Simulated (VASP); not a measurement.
Output of a VASP run:

### OUTCAR
```
 ion  position               nearest neighbor table
   1  0.333  0.667  0.254-   3 2.68   3 2.68   3 2.68   2 3.47   2 3.47   2 3.47   2 3.53   2 3.53
                             2 3.53
   2  0.667  0.333  0.746-   3 2.68   3 2.68   3 2.68   1 3.47   1 3.47   1 3.47   1 3.53   1 3.53
                             1 3.53
   3  0.000  0.000  0.000-   1 2.68   2 2.68   2 2.68   1 2.68   2 2.68   1 2.68
  LATTYP: Found a hexagonal cell.
 ALAT       =     4.0299996733
 C/A-ratio  =     1.2952854648
 Subroutine PRICEL returns:
 Original cell was already a primitive cell.
 Subroutine GETGRP returns: Found 12 space group operations
The static configuration has the point symmetry D_3d.
The dynamic configuration has the point symmetry D_3d.
 Subroutine INISYM returns: Found 12 space group operations
 Subroutine IBZKPT returns following result:
 Found     50 irreducible k-points:

 Following reciprocal coordinates:
            Coordinates               Weight
  0.000000  0.000000  0.000000      1.000000
  0.125000  0.000000  0.000000      6.000000
  0.250000  0.000000  0.000000      6.000000
  0.375000  0.000000  0.000000      6.000000
  0.500000  0.000000  0.000000      3.000000
  0.125000  0.125000  0.000000      6.000000
  0.250000  0.125000  0.000000     12.000000
  0.375000  0.125000  0.000000     12.000000
  0.250000  0.250000  0.000000      6.000000
  0.375000  0.250000  0.000000      6.000000
  0.000000  0.000000  0.166667      2.000000
  0.125000  0.000000  0.166667      6.000000
  0.000000  0.125000  0.166667      6.000000
  0.250000  0.000000  0.166667      6.000000
  0.000000  0.250000  0.166667      6.000000
  0.375000  0.000000  0.166667      6.000000
  0.000000  0.375000  0.166667      6.000000
  0.500000  0.000000  0.166667      6.000000
  0.125000  0.125000  0.166667     12.000000
  0.250000  0.125000  0.166667     12.000000
 -0.125000  0.375000  0.166667     12.000000
  0.375000  0.125000  0.166667     12.000000
 -0.125000  0.500000  0.166667     12.000000
  0.250000  0.250000  0.166667     12.000000
  0.375000  0.250000  0.166667     12.000000
  0.000000  0.000000  0.333333      2.000000
  0.125000  0.000000  0.333333      6.000000
  0.000000  0.125000  0.333333      6.000000
  0.250000  0.000000  0.333333      6.000000
  0.000000  0.250000  0.333333      6.000000
  0.375000  0.000000  0.333333      6.000000
  0.000000  0.375000  0.333333      6.000000
  0.500000  0.000000  0.333333      6.000000
  0.125000  0.125000  0.333333     12.000000
  0.250000  0.125000  0.333333     12.000000
 -0.125000  0.375000  0.333333     12.000000
  0.375000  0.125000  0.333333     12.000000
 -0.125000  0.500000  0.333333     12.000000
  0.250000  0.250000  0.333333     12.000000
  0.375000  0.250000  0.333333     12.000000
   k-points           NKPTS =     50   k-points in BZ     NKDIM =     50   number of bands    NBANDS=     15
   number of dos      NEDOS =    301   number of ions     NIONS =      3
   total plane-waves  NPLWV =  28224
   dimension x,y,z NGX =    28 NGY =   28 NGZ =   36
   dimension x,y,z NGXF=    56 NGYF=   56 NGZF=   72
   ions per type =               2   1
   PREC   = accura    normal or accurate (medium, high low for compatibility)
   ISTART =      0    job   : 0-new  1-cont  2-samecut
   ICHARG =      2    charge: 1-file 2-atom 10-const
   ISPIN  =      1    spin polarized calculation?
   LNONCOLLINEAR =      F non collinear calculations
   LSORBIT =      F    spin-orbit coupling
   INIWAV =      1    electr: 0-lowe 1-rand  2-diag
   ENCUT  =  400.0 eV  29.40 Ry    5.42 a.u.   6.57  6.57  8.51*2*pi/ulx,y,z
   NELM   =    100;   NELMIN=  2; NELMDL= -5     # of ELM steps
   EDIFF  = 0.1E-05   stopping-criterion for ELM
   LREAL  =      F    real-space projection
   NLSPLINE    = F    spline interpolate recip. space projectors
   LMAXMIX     =    6 max onsite mixed and CHGCAR
   VOSKOWN=      0    Vosko Wilk Nusair interpolation
...
```

File OSZICAR:
```
       N       E                     dE             d eps       ncg     rms          rms(c)
DAV:   1     0.951749464457E+02    0.95175E+02   -0.81236E+03  1524   0.100E+03
DAV:   2    -0.100837081974E+02   -0.10526E+03   -0.10292E+03  1914   0.198E+02
DAV:   3    -0.136750593639E+02   -0.35914E+01   -0.35610E+01  1864   0.398E+01
DAV:   4    -0.137215093770E+02   -0.46450E-01   -0.46446E-01  2149   0.483E+00
DAV:   5    -0.137218663235E+02   -0.35695E-03   -0.35695E-03  1885   0.340E-01    0.137E+01
DAV:   6    -0.134573264296E+02    0.26454E+00   -0.24423E+00  1528   0.145E+01    0.923E+00
DAV:   7    -0.133571448601E+02    0.10018E+00   -0.59875E-01  1528   0.786E+00    0.393E+00
DAV:   8    -0.133329013069E+02    0.24244E-01   -0.65454E-02  1647   0.231E+00    0.868E-01
DAV:   9    -0.133310854478E+02    0.18159E-02   -0.10188E-02  1689   0.941E-01    0.329E-01
DAV:  10    -0.133312200412E+02   -0.13459E-03   -0.12291E-03  1816   0.263E-01    0.871E-02
DAV:  11    -0.133312090835E+02    0.10958E-04   -0.13912E-04  1773   0.102E-01    0.573E-02
DAV:  12    -0.133312095241E+02   -0.44062E-06   -0.88226E-06  1745   0.223E-02
   1 F= -.13331210E+02 E0= -.13329975E+02  d E =-.246809E-02
```

### OUTCAR
```
------------------------ aborting loop because EDIFF is reached ----------------------------------------
  FORCE on cell =-STRESS in cart. coord.  units (eV):
  Direction    XX          YY          ZZ          XY          YZ          ZX
  --------------------------------------------------------------------------------------
  Total        3.0774417      3.0774410      2.4689634     -0.0000000      0.0000000      0.0000000
  in kB       67.1566824     67.1566678     53.8783206     -0.0000000      0.0000000      0.0000000
  external PRESSURE =      62.7305569 kB  Pullay stress =       0.0000000 kB
  volume of cell :       73.42
      direct lattice vectors                 reciprocal lattice vectors
     2.015000000 -3.490082000  0.000000000     0.248138958 -0.143263110  0.000000000
     2.015000000  3.490082000  0.000000000     0.248138958  0.143263110  0.000000000
     0.000000000  0.000000000  5.220000000     0.000000000  0.000000000  0.191570881
  FREE ENERGIE OF THE ION-ELECTRON SYSTEM (eV)
  ---------------------------------------------------
  free  energy   TOTEN  =       -13.3312095241 eV

  energy  without entropy=      -13.3287414338  energy(sigma->0) =      -13.32997548
```
(Selected blocks of OUTCAR.)

File POSCAR:
```
PtTe2
1
    2.0150000000    -3.4900820000     0.0000000000
    2.0150000000     3.4900820000     0.0000000000
    0.0000000000     0.0000000000     5.2200000000
Te Pt
2 1
Direct
  0.3333330000   0.6666670000   0.2540000000
  0.6666670000   0.3333330000   0.7460000000
  0.0000000000   0.0000000000   0.0000000000
```

Task: Write an INCAR and KPOINTS that could have produced this output.

Result: Several could match; the one computed here: the input of the run itself, PBE GGA, plane waves, VASP's PBE PAW potentials (set 64).

### KPOINTS
```
Automatic mesh
0
Gamma
8 8 6
0 0 0
```

INCAR:
```
ALGO=Normal
EDIFF=1E-6
ENCUT=400
GGA=PE
ISIF=2
ISMEAR=0
LASPH=T
LCHARG=F
LMAXMIX=6
LREAL=F
LWAVE=F
NELECT=22.02
NELM=100
PREC=Accurate
SIGMA=0.05
SYSTEM=PtTe2
```

POTCAR, in this order: Te Pt (PBE.64 set). Program: vasp_std.

The cell is charged, with a uniform compensating background.

The compound is PtTe2 in the 1T layered structure. The cell was not relaxed at this level. The run is one of a series of settings (ISMEAR = 0, NELECT = 22.02, SIGMA = 0.05 against the base run), some of them coarse on purpose.
